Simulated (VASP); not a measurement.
Level of theory: PBE GGA, VASP's PBE PAW potentials (set 64) (plane waves; VASP 6.6.1).

VASP ran on this input.

INCAR:
```
SYSTEM = VN
PREC = Accurate
ENCUT = 620
EDIFF = 1E-6
NELM = 100
ALGO = Normal
LREAL = .FALSE.
LASPH = .TRUE.
ISMEAR = 1
SIGMA = 0.1
GGA = PE
LMAXMIX = 4
LWAVE = .FALSE.
LCHARG = .FALSE.
IBRION = 2
ISIF = 3
NSW = 40
EDIFFG = -0.02
PSTRESS = 50
```

### POSCAR
```
VN
1.0
  0.0000000000   2.0490028779   2.0490028779
  2.0490028779   0.0000000000   2.0490028779
  2.0490028779   2.0490028779   0.0000000000
V N
1 1
Cartesian
  0.0000000000   0.0000000000   0.0000000000
  2.0490028779   2.0490028779   2.0490028779
```

### KPOINTS
```
kpoints
0
Gamma
15 15 15
```

POTCAR, in this order: V_sv N (PBE.64 set). Program: vasp_std.

What VASP printed:

**OSZICAR**
```
       N       E                     dE             d eps       ncg     rms          rms(c)
DAV:   1     0.165319613733E+03    0.16532E+03   -0.11137E+04  3120   0.178E+03
DAV:   2    -0.162239183839E+02   -0.18154E+03   -0.17586E+03  3395   0.461E+02
DAV:   3    -0.245009799692E+02   -0.82771E+01   -0.81713E+01  3355   0.103E+02
DAV:   4    -0.246354906948E+02   -0.13451E+00   -0.13309E+00  3615   0.120E+01
DAV:   5    -0.246373399831E+02   -0.18493E-02   -0.18466E-02  3459   0.121E+00    0.309E+01
DAV:   6    -0.204013745011E+02    0.42360E+01   -0.32280E+01  3974   0.745E+01    0.967E+00
DAV:   7    -0.194430693511E+02    0.95831E+00   -0.83271E+00  3623   0.374E+01    0.101E+01
DAV:   8    -0.193179341449E+02    0.12514E+00   -0.79241E-01  3329   0.137E+01    0.127E+00
DAV:   9    -0.192991773606E+02    0.18757E-01   -0.54882E-02  3403   0.361E+00    0.354E-01
DAV:  10    -0.192982390912E+02    0.93827E-03   -0.47540E-03  3276   0.911E-01    0.338E-01
DAV:  11    -0.192979606591E+02    0.27843E-03   -0.20457E-03  3165   0.619E-01    0.149E-01
DAV:  12    -0.192979230841E+02    0.37575E-04   -0.24469E-04  3165   0.221E-01    0.167E-02
DAV:  13    -0.192979243951E+02   -0.13110E-05   -0.23090E-06  3140   0.220E-02    0.112E-02
DAV:  14    -0.192979240153E+02    0.37980E-06   -0.64837E-07  1560   0.105E-02
   1 F= -.18760995E+02 E0= -.18760583E+02  d E =-.187610E+02
```

File OUTCAR:
```
------------------------ aborting loop because EDIFF is reached ----------------------------------------
  FORCE on cell =-STRESS in cart. coord.  units (eV):
  Direction    XX          YY          ZZ          XY          YZ          ZX
  --------------------------------------------------------------------------------------
  Total        0.5332481      0.5332481      0.5332481      0.0000000     -0.0000000      0.0000000
  in kB       49.6571940     49.6571940     49.6571940      0.0000000     -0.0000000      0.0000000
  external PRESSURE =      -0.3428060 kB  Pullay stress =      50.0000000 kB
  volume of cell :       17.21
      direct lattice vectors                 reciprocal lattice vectors
     0.000000000  2.049002878  2.049002878    -0.244021131  0.244021131  0.244021131
     2.049002878  0.000000000  2.049002878     0.244021131 -0.244021131  0.244021131
     2.049002878  2.049002878  0.000000000     0.244021131  0.244021131 -0.244021131
  FREE ENERGIE OF THE ION-ELECTRON SYSTEM (eV)
  ---------------------------------------------------
  free  energy   TOTEN  =       -19.2979240153 eV

  energy  without entropy=      -19.2966878285  energy(sigma->0) =      -19.29751195
  enthalpy is  TOTEN    =       -18.7609946919 eV   P V=        0.5369293233

 reached required accuracy - stopping structural energy minimisation
```
(Selected blocks of OUTCAR.)

The compound is VN in the rock salt structure, which distorts at low temperature. It was relaxed first under an external pressure of 5 GPa. The run is not spin-polarised, so no magnetic state was tried. VASP warned that the highest band is occupied, so more bands are needed.
